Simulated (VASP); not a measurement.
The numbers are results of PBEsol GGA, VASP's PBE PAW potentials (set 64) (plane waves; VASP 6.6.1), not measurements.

The input files of a VASP run:

**INCAR**
```
# general
SYSTEM   =  HgS
PREC     =  Accurate
ENCUT    =  500
LREAL    =  .FALSE.
LASPH    =  .TRUE.

# electronic loop
EDIFF    =  1E-6
NELM     =  100
ALGO     =  Normal
LMAXMIX  =  6

# smearing
ISMEAR   =  1
SIGMA    =  0.1

# functional
GGA      =  PS

# ions
IBRION   =  2
NSW      =  40
ISIF     =  3
EDIFFG   =  -0.02
PSTRESS  =  450

# output
LWAVE    =  .FALSE.
LCHARG   =  .FALSE.
```

**POSCAR**
```
HgS
1.0
  0.0000000000   2.6357459153   2.6357459153
  2.6357459153   0.0000000000   2.6357459153
  2.6357459153   2.6357459153   0.0000000000
Hg S
1 1
Cartesian
  0.0000000000   0.0000000000   0.0000000000
  1.3178729576   1.3178729576   1.3178729576
```

File KPOINTS:
```
Automatic mesh
0
Gamma
12 12 12
0 0 0
```

POTCAR, in this order: Hg S (PBE.64 set). Program: vasp_std.

The run wrote:

### OUTCAR
```
 ion  position               nearest neighbor table
   1  0.000  0.000  0.000-   2 2.28   2 2.28   2 2.28   2 2.28
   2  0.250  0.250  0.250-   1 2.28   1 2.28   1 2.28   1 2.28
  LATTYP: Found a face centered cubic cell.
 ALAT       =     5.2714918306
 Subroutine PRICEL returns:
 Original cell was already a primitive cell.
 Subroutine GETGRP returns: Found 24 space group operations
The static configuration has the point symmetry T_d .
The dynamic configuration has the point symmetry T_d .
 Subroutine INISYM returns: Found 24 space group operations
 Subroutine IBZKPT returns following result:
 Found     72 irreducible k-points:

 Following reciprocal coordinates:
            Coordinates               Weight
  0.000000  0.000000  0.000000      1.000000
  0.083333  0.000000  0.000000      8.000000
  0.166667  0.000000  0.000000      8.000000
  0.250000  0.000000  0.000000      8.000000
  0.333333  0.000000  0.000000      8.000000
  0.416667  0.000000  0.000000      8.000000
  0.500000  0.000000  0.000000      4.000000
  0.083333  0.083333  0.000000      6.000000
  0.166667  0.083333  0.000000     24.000000
  0.250000  0.083333  0.000000     24.000000
  0.333333  0.083333  0.000000     24.000000
  0.416667  0.083333  0.000000     24.000000
  0.500000  0.083333  0.000000     24.000000
 -0.416667  0.083333  0.000000     24.000000
 -0.333333  0.083333  0.000000     24.000000
 -0.250000  0.083333  0.000000     24.000000
 -0.166667  0.083333  0.000000     24.000000
 -0.083333  0.083333  0.000000     12.000000
  0.166667  0.166667  0.000000      6.000000
  0.250000  0.166667  0.000000     24.000000
  0.333333  0.166667  0.000000     24.000000
  0.416667  0.166667  0.000000     24.000000
  0.500000  0.166667  0.000000     24.000000
 -0.416667  0.166667  0.000000     24.000000
 -0.333333  0.166667  0.000000     24.000000
 -0.250000  0.166667  0.000000     24.000000
 -0.166667  0.166667  0.000000     12.000000
  0.250000  0.250000  0.000000      6.000000
  0.333333  0.250000  0.000000     24.000000
  0.416667  0.250000  0.000000     24.000000
  0.500000  0.250000  0.000000     24.000000
 -0.416667  0.250000  0.000000     24.000000
 -0.333333  0.250000  0.000000     24.000000
 -0.250000  0.250000  0.000000     12.000000
  0.333333  0.333333  0.000000      6.000000
  0.416667  0.333333  0.000000     24.000000
  0.500000  0.333333  0.000000     24.000000
 -0.416667  0.333333  0.000000     24.000000
 -0.333333  0.333333  0.000000     12.000000
  0.416667  0.416667  0.000000      6.000000
   k-points           NKPTS =     72   k-points in BZ     NKDIM =     72   number of bands    NBANDS=     13
   number of dos      NEDOS =    301   number of ions     NIONS =      2
   total plane-waves  NPLWV =  21952
   dimension x,y,z NGX =    28 NGY =   28 NGZ =   28
   dimension x,y,z NGXF=    56 NGYF=   56 NGZF=   56
   ions per type =               1   1
   PREC   = accura    normal or accurate (medium, high low for compatibility)
   ISTART =      0    job   : 0-new  1-cont  2-samecut
   ICHARG =      2    charge: 1-file 2-atom 10-const
   ISPIN  =      1    spin polarized calculation?
   LNONCOLLINEAR =      F non collinear calculations
   LSORBIT =      F    spin-orbit coupling
   INIWAV =      1    electr: 0-lowe 1-rand  2-diag
   ENCUT  =  500.0 eV  36.75 Ry    6.06 a.u.   6.80  6.80  6.80*2*pi/ulx,y,z
   NELM   =    100;   NELMIN=  2; NELMDL= -5     # of ELM steps
   EDIFF  = 0.1E-05   stopping-criterion for ELM
   LREAL  =      F    real-space projection
   NLSPLINE    = F    spline interpolate recip. space projectors
   LMAXMIX     =    6 max onsite mixed and CHGCAR
...
```

OSZICAR:
```
       N       E                     dE             d eps       ncg     rms          rms(c)
DAV:   1     0.117551768461E+03    0.11755E+03   -0.92983E+03  1920   0.128E+03
DAV:   2    -0.897540308367E-01   -0.11764E+03   -0.11213E+03  2102   0.301E+02
DAV:   3    -0.432589607737E+01   -0.42361E+01   -0.42169E+01  2282   0.594E+01
DAV:   4    -0.435612941597E+01   -0.30233E-01   -0.30228E-01  2067   0.518E+00
DAV:   5    -0.435649211980E+01   -0.36270E-03   -0.36270E-03  2262   0.572E-01    0.235E+01
DAV:   6    -0.384617066558E+01    0.51032E+00   -0.99816E-01  2643   0.171E+01    0.159E+01
DAV:   7    -0.381511237960E+01    0.31058E-01   -0.36616E-01  1957   0.561E+00    0.347E+00
DAV:   8    -0.380630919780E+01    0.88032E-02   -0.56496E-02  2042   0.372E+00    0.516E-01
DAV:   9    -0.380601036621E+01    0.29883E-03   -0.56019E-03  2062   0.964E-01    0.104E-01
DAV:  10    -0.380602507342E+01   -0.14707E-04   -0.10870E-04  2157   0.112E-01    0.444E-02
DAV:  11    -0.380602998088E+01   -0.49075E-05   -0.65749E-06  2072   0.275E-02    0.595E-03
DAV:  12    -0.380603050512E+01   -0.52424E-06   -0.52730E-07  1301   0.106E-02
   1 F= 0.64798756E+01 E0= 0.64798283E+01  d E =0.647988E+01
```

File OUTCAR:
```
------------------------ aborting loop because EDIFF is reached ----------------------------------------
  FORCE on cell =-STRESS in cart. coord.  units (eV):
  Direction    XX          YY          ZZ          XY          YZ          ZX
  --------------------------------------------------------------------------------------
  Total       10.2990967     10.2990967     10.2990967     -0.0000000     -0.0000000      0.0000000
  in kB      450.5770797    450.5770797    450.5770797     -0.0000000     -0.0000000      0.0000000
  external PRESSURE =       0.5770797 kB  Pullay stress =     450.0000000 kB
  volume of cell :       36.62
      direct lattice vectors                 reciprocal lattice vectors
     0.000000000  2.635745915  2.635745915    -0.189699621  0.189699621  0.189699621
     2.635745915  0.000000000  2.635745915     0.189699621 -0.189699621  0.189699621
     2.635745915  2.635745915  0.000000000     0.189699621  0.189699621 -0.189699621
  FREE ENERGIE OF THE ION-ELECTRON SYSTEM (eV)
  ---------------------------------------------------
  free  energy   TOTEN  =        -3.8060305051 eV

  energy  without entropy=       -3.8061723163  energy(sigma->0) =       -3.80607778
  enthalpy is  TOTEN    =         6.4798755514 eV   P V=       10.2859060565

 reached required accuracy - stopping structural energy minimisation
```
(Selected blocks of OUTCAR.)

The compound is HgS in the zinc blende structure, metacinnabar; cinnabar is the stable form. It was relaxed first under an external pressure of 45 GPa.
